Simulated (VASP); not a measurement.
# RbCl in VASP: single point with PBE

Aim: the single point of RbCl with PBE.

Program: VASP 6.6.1. These are calculated values, not measurements. Logs are shortened: lines on timing, memory, paths and dates and some standing lists are left out, and cuts for length are marked.

### Step 1. The cell of the first run

The cell holds a slab with vacuum, 6 atoms: a = 4.653 Å, b = 4.653 Å, c = 24.580 Å, α = 90.00°, β = 90.00°, γ = 90.00°.

### Step 2. Single point, PBE

INCAR reads:

```
PREC = Accurate
ENCUT = 520
EDIFF = 1E-7
ISMEAR = 0
SIGMA = 0.01
LREAL = F
LASPH = T
NELM = 80
ALGO = Normal
ISIF = 2
LWAVE = F
LCHARG = F
LDIPOL = T
IDIPOL = 3
DIPOL = 0.5 0.5 0.500
GGA = PE
EFIELD = 0.05
NBANDS = 33
```

KPOINTS reads:

```
Automatic mesh
0
Gamma
  6 6 1
```

POSCAR reads:

```
RbCl
1.0
    4.6527626200      0.0000000000      0.0000000000
    0.0000000000      4.6527626200      0.0000000000
    0.0000000000      0.0000000000     24.5800000000
Rb Cl
3 3
Direct
    0.5000000000      0.5000000000      0.3643858279
    0.0000000000      0.0000000000      0.5000000012
    0.5000000000      0.5000000000      0.6356141730
    0.0000000000      0.0000000000      0.3635303660
    0.5000000000      0.5000000000      0.4999999992
    0.0000000000      0.0000000000      0.6364696327
```

Potentials or basis: VASP PAW PBE potentials, release 64 (Rb_sv, Cl).

The run is started by

```sh
$ cat potpaw_PBE.64/Rb_sv/POTCAR potpaw_PBE.64/Cl/POTCAR > POTCAR
$ mpirun -np 1 vasp_std > vasp.out
```

OUTCAR:

```text
PREC = Accurate
   ENCUT = 520
   EDIFF = 1E-7
   ISMEAR = 0
   LREAL = F
   LASPH = T
   NELM = 80
   ISIF = 2
   GGA = PE

 ion  position               nearest neighbor table
   1  0.500  0.500  0.364-   4 3.29   4 3.29   4 3.29   4 3.29   5 3.33   2 4.68   2 4.68   2 4.68
                             2 4.68
   2  0.000  0.000  0.500-   5 3.29   5 3.29   5 3.29   5 3.29   6 3.35   4 3.35   3 4.68   3 4.68
                             3 4.68   3 4.68   1 4.68   1 4.68   1 4.68   1 4.68
   3  0.500  0.500  0.636-   6 3.29   6 3.29   6 3.29   6 3.29   5 3.33   2 4.68   2 4.68   2 4.68
                             2 4.68
   4  0.000  0.000  0.364-   1 3.29   1 3.29   1 3.29   1 3.29   2 3.35
   5  0.500  0.500  0.500-   2 3.29   2 3.29   2 3.29   2 3.29   1 3.33   3 3.33
   6  0.000  0.000  0.636-   3 3.29   3 3.29   3 3.29   3 3.29   2 3.35

  LATTYP: Found a simple tetragonal cell.
 ALAT       =     4.6527626200
 C/A-ratio  =     5.2828828822

  Lattice vectors:

 A1 = (   4.6527626200,   0.0000000000,   0.0000000000)
 A2 = (   0.0000000000,   4.6527626200,   0.0000000000)
 A3 = (   0.0000000000,   0.0000000000,  24.5800000000)

Analysis of symmetry for initial positions (statically):
=====================================================================
 Subroutine PRICEL returns:
 Original cell was already a primitive cell.

 Routine SETGRP: Setting up the symmetry group for a
 simple tetragonal supercell.

 Subroutine GETGRP returns: Found 16 space group operations
 (whereof 16 operations were pure point group operations)
 out of a pool of 16 trial point group operations.

The static configuration has the point symmetry D_4h.

Analysis of symmetry for dynamics (positions and initial velocities):
=====================================================================
 An external electric field (EFIELD) may reduce the allowed symmetry operations
 Subroutine PRICEL returns:
 Original cell was already a primitive cell.

 Routine SETGRP: Setting up the symmetry group for a
 simple tetragonal supercell.

 Subroutine GETGRP returns: Found  8 space group operations
 (whereof  8 operations were pure point group operations)
 out of a pool of 16 trial point group operations.

The dynamic configuration has the point symmetry C_4v.

 Subroutine INISYM returns: Found  8 space group operations
 (whereof  8 operations are pure point group operations),
 and found     1 'primitive' translations

----------------------------------------------------------------------------------------
[... 97 lines left out ...]
   NELECT =      48.0000    total number of electrons
   NUPDOWN=      -1.0000    fix difference up-down
   EMIN   =  10.00;   EMAX   =-10.00  energy-range for DOS
   EFERMI =   0.00;   METHOD = LEGACY
   ISMEAR =     0;   SIGMA  =   0.01  broadening in eV -4-tet -1-fermi 0-gaus
   EFERMI_NEDOS =   21; number of points for ismear=-14 and -15
   IALGO  =     38    algorithm
   IMIX   =      4    mixing-type and parameters
     AMIX     =   0.40;   BMIX     =  1.00
     AMIX_MAG =   1.60;   BMIX_MAG =  1.00
  volume/ion in A,a.u.               =      88.69       598.48
  Fermi-wavevector in a.u.,A,eV,Ry     =   0.734211  1.387457  7.334429  0.539065
  Thomas-Fermi vector in A             =   1.827108
   LORBIT       =      0    0 simple, 1 ext, 2 COOP (PROOUT), +10 PAW based schemes
   GGA     = PE    functional components
   LHFCALC =     F    Hartree Fock is set to
   AEXX    =    0.0000 exact exchange contribution
   IVDW    =     0    specifies the selected vdW correction
   LEPSILON=     F    determine dielectric tensor
   LRPA    =     F    only Hartree local field effects (RPA)
 non-spin polarized calculation
 Gauss-broadening in eV      SIGMA  =   0.01
  energy-cutoff  :      520.00
  volume of cell :      532.11
 maximum number of plane-waves:     14379
 NGX is ok and might be reduce to    36
   NGX = 17   NGY = 17   NGZ = 91

 dipolmoment           0.000000      0.000000     -0.000000 electrons x Angstroem

 number of electron      48.0000001 magnetization

 dipolmoment           0.000000      0.000000      0.034927 electrons x Angstroem

 Free energy of the ion-electron system (eV)
  ---------------------------------------------------
  ext. energy  EPLUGINS =         0.00000000
  ---------------------------------------------------
  free energy    TOTEN  =       -19.74188335 eV

  energy without entropy =      -19.74188335  energy(sigma->0) =      -19.74188335

 E-fermi :  -4.1047     XC(G=0):  -3.3334

 val. band max:       -4.2309072684   @ k =   0.0000   0.0000   0.0000
 cond. band min:       0.4262636360   @ k =   0.0000   0.0000   0.0000
 fundamental gap:      4.6571709043
 Fermi energy:        -4.1047132294

 k-point     1 :       0.0000    0.0000    0.0000
  band No.  band energies     occupation
      1     -28.6463      2.00000
      2     -28.5055      2.00000
      3     -28.3370      2.00000
      4     -16.4239      2.00000
      5     -16.2601      2.00000
      6     -16.1160      2.00000
[... 349 lines left out ...]
     32       4.0089      0.00000
     33       4.0089      0.00000

------------------------ aborting loop because EDIFF is reached ----------------------------------------

 vacuum level on the upper side and lower side of the slab       (xc-potential included)        -0.487         0.449

  FORCE on cell =-STRESS in cart. coord.  units (eV):
  Direction    XX          YY          ZZ          XY          YZ          ZX
  --------------------------------------------------------------------------------------
  -------------------------------------------------------------------------------------
  Total        0.2978385      0.2978385     -0.0102663      0.0000000      0.0000000     -0.0000000
  in kB        0.8967837      0.8967837     -0.0309115      0.0000000      0.0000000     -0.0000000
  external PRESSURE =       0.5875520 kB  Pullay stress =       0.0000000 kB

 VOLUME and BASIS-vectors are now :
 -----------------------------------------------------------------------------
  energy-cutoff  :      520.00
  volume of cell :      532.11
      direct lattice vectors                 reciprocal lattice vectors
     4.652762620  0.000000000  0.000000000     0.214926073  0.000000000  0.000000000
     0.000000000  4.652762620  0.000000000     0.000000000  0.214926073  0.000000000
     0.000000000  0.000000000 24.580000000     0.000000000  0.000000000  0.040683483

 POSITION                                       TOTAL-FORCE (eV/Angst)
 -----------------------------------------------------------------------------------
      2.32638      2.32638      8.95660        -0.000000      0.000000     -0.026507
      0.00000      0.00000     12.29000        -0.000000      0.000000     -0.024828
      2.32638      2.32638     15.62340        -0.000000      0.000000     -0.022277
      0.00000      0.00000      8.93558         0.000000      0.000000      0.022162
      2.32638      2.32638     12.29000        -0.000000     -0.000000      0.024980
      0.00000      0.00000     15.64442        -0.000000      0.000000      0.026472
 -----------------------------------------------------------------------------------
    total drift:                                0.000000      0.000000     -0.000010

  FREE ENERGIE OF THE ION-ELECTRON SYSTEM (eV)
  ---------------------------------------------------
  free  energy   TOTEN  =       -19.7418833547 eV

  energy  without entropy=      -19.7418833547  energy(sigma->0) =      -19.74188335

 vacuum level on the upper side and lower side of the slab         1.243         2.155
```

stdout:

```text
POSCAR found type information on POSCAR RbCl
 POSCAR found :  2 types and       6 ions
 scaLAPACK will be used
 LDA part: xc-table for (Slater+PW92), standard interpolation
 POSCAR, INCAR and KPOINTS ok, starting setup
 FFT: planning ... GRIDC
 FFT: planning ... GRID_SOFT
 FFT: planning ... GRID
 WAVECAR not read
 entering main loop
```

Wall time 7.1 min (1 thread of AMD EPYC 7R43 (Zen 3), shared host); peak memory 0.53 GiB.

Results:

```yaml
Free_energy: -19.7419 eV
Largest_force: 0.027 eV/Å
Band_gap_on_the_k_mesh: 4.66 eV
```

Forces on the atoms (eV/Å):
```
Rb   0.000  0.000 -0.027
Rb   0.000  0.000 -0.025
Rb   0.000  0.000 -0.022
Cl   0.000  0.000  0.022
Cl   0.000  0.000  0.025
Cl   0.000  0.000  0.026
```

Levels at points of the mesh, in eV from the valence-band top:
| k point | band 20 | band 21 | band 22 | band 23 | band 24 | band 25 | band 26 | band 27 | band 28 | band 29 |
| --- | --- | --- | --- | --- | --- | --- | --- | --- | --- | --- |
| (0.00, 0.00, 0.00) | -0.15 | -0.14 | -0.14 | 0.00 | 0.00 | 4.66 | 5.07 | 5.74 | 6.22 | 6.26 |
| (0.50, 0.00, 0.00) | -0.45 | -0.42 | -0.33 | -0.27 | -0.16 | 6.43 | 6.73 | 6.73 | 7.04 | 7.36 |
| (0.50, 0.50, 0.00) | -0.31 | -0.29 | -0.17 | -0.17 | -0.08 | 6.33 | 6.33 | 7.19 | 7.19 | 7.43 |
